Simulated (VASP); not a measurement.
A cell of VN (rock salt) near equilibrium:

```
CELL_PARAMETERS angstrom
      0.00000     2.06004     2.06004
      2.06004     0.00000     2.06004
      2.06004     2.06004     0.00000
ATOMIC_POSITIONS crystal
  V  0.00000 0.00000 0.00000
  N  0.50000 0.50000 0.50000
```

Computed with PBE GGA, VASP's PBE PAW potentials (set 64) (plane waves; VASP).

| run | ΔE (meV/atom) | σxx | σyy | σzz | largest shear component, with its sign (GPa) |
|---|---|---|---|---|---|
| as it is | 0.0 | -0.17 | -0.17 | -0.17 | 0.00 |
| after one change | 78.0 | 40.01 | 15.41 | 40.01 | 0.00 |
Stress is in GPa, positive when the cell is compressed.

### Question
Name the change that produced these shifts.
(A) biaxial strain of -4.0 % in the xz plane
(B) uniaxial strain of -2.0 % along z
(C) biaxial strain of -0.5 % in the xz plane
(D) biaxial strain of -1.5 % in the xz plane

### Answer
A, biaxial strain of -4.0 % in the xz plane

The compound is VN in the rock salt structure, which distorts at low temperature. The run is not spin-polarised, so no magnetic state was tried. VASP warned that the highest band is occupied, so more bands are needed.
